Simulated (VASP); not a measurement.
Output of a VASP run:

OSZICAR:
```
       N       E                     dE             d eps       ncg     rms          rms(c)
DAV:   1    -0.215887272123E+02   -0.21589E+02   -0.11755E-03   647   0.389E-01    0.735E-04
DAV:   2    -0.215887272024E+02    0.99153E-08   -0.50405E-08   363   0.185E-03    0.387E-04
DAV:   3    -0.215887272271E+02   -0.24762E-07   -0.11399E-08   323   0.855E-04    0.265E-04
DAV:   4    -0.215887272479E+02   -0.20792E-07   -0.44798E-09   323   0.554E-04
   1 F= -.21588727E+02 E0= -.21588727E+02  d E =-.538411E-14
```

### OUTCAR
```
------------------------ aborting loop because EDIFF is reached ----------------------------------------
  FORCE on cell =-STRESS in cart. coord.  units (eV):
  Direction    XX          YY          ZZ          XY          YZ          ZX
  --------------------------------------------------------------------------------------
  Total       -0.0890562     -0.0890562     -0.0953535     -0.0000000      0.0000000      0.0000000
  in kB       -0.7843261     -0.7843263     -0.8397872     -0.0000000      0.0000000      0.0000000
  external PRESSURE =      -0.8028132 kB  Pullay stress =       0.0000000 kB
  volume of cell :      181.92
      direct lattice vectors                 reciprocal lattice vectors
     3.269264278  0.000000000  0.000000000     0.305879218  0.176599425  0.000000000
    -1.634632139  2.831266295  0.000000000     0.000000000  0.353198850  0.000000000
     0.000000000  0.000000000 19.653826054     0.000000000  0.000000000  0.050880678
 POSITION                                       TOTAL-FORCE (eV/Angst)
 -----------------------------------------------------------------------------------
      1.63463      0.94375      9.82691         0.000000      0.000000      0.000000
     -0.00000      1.88751     11.49195         0.000000     -0.000000      0.005163
     -0.00000      1.88751      8.16188         0.000000     -0.000000     -0.005163
 -----------------------------------------------------------------------------------
    total drift:                               -0.002003      0.001151      0.000000
  FREE ENERGIE OF THE ION-ELECTRON SYSTEM (eV)
  ---------------------------------------------------
  free  energy   TOTEN  =       -21.5887272479 eV

  energy  without entropy=      -21.5887272479  energy(sigma->0) =      -21.58872725

 total charge

# of ion       s       p       d       tot
------------------------------------------
    1        2.279   6.193   3.975  12.447
    2        1.478   2.330   0.065   3.874
    3        1.478   2.330   0.065   3.874
--------------------------------------------------
tot          5.236  10.854   4.105  20.196
```
(Selected blocks of OUTCAR.)

### POSCAR
```
MoSe2 monolayer
1
    3.2692642775    -0.0000000000    -0.0000000000
   -1.6346321387     2.8312662954     0.0000000000
   -0.0000000000     0.0000000000    19.6538260535
Mo Se
1 2
Direct
  0.6666670000   0.3333330000   0.5000000000
  0.3333330000   0.6666670000   0.5847181426
  0.3333330000   0.6666670000   0.4152818574
```

Q: Reconstruct the remaining input files.

A: One answer among several that fit: the input of the run itself, PBEsol GGA, plane waves, VASP's PBE PAW potentials (set 64).

INCAR:
```
ALGO = Normal
EDIFF = 1E-6
ENCUT = 400
GGA = PS
ISMEAR = 0
LASPH = .TRUE.
LCHARG = .FALSE.
LMAXMIX = 4
LORBIT = 11
LREAL = .FALSE.
LVHAR = .TRUE.
LWAVE = .FALSE.
NELM = 100
NELMIN = 4
PREC = Normal
SIGMA = 0.05
SYSTEM = MoSe2 monolayer
```

### KPOINTS
```
kpoints
0
Gamma
 12 12 1
0 0 0
```

POTCAR, in this order: Mo_sv Se (PBE.64 set). Program: vasp_std. Read from the step before: WAVECAR.

The cell is a sheet with vacuum, built from MoSe2 (2H layered).
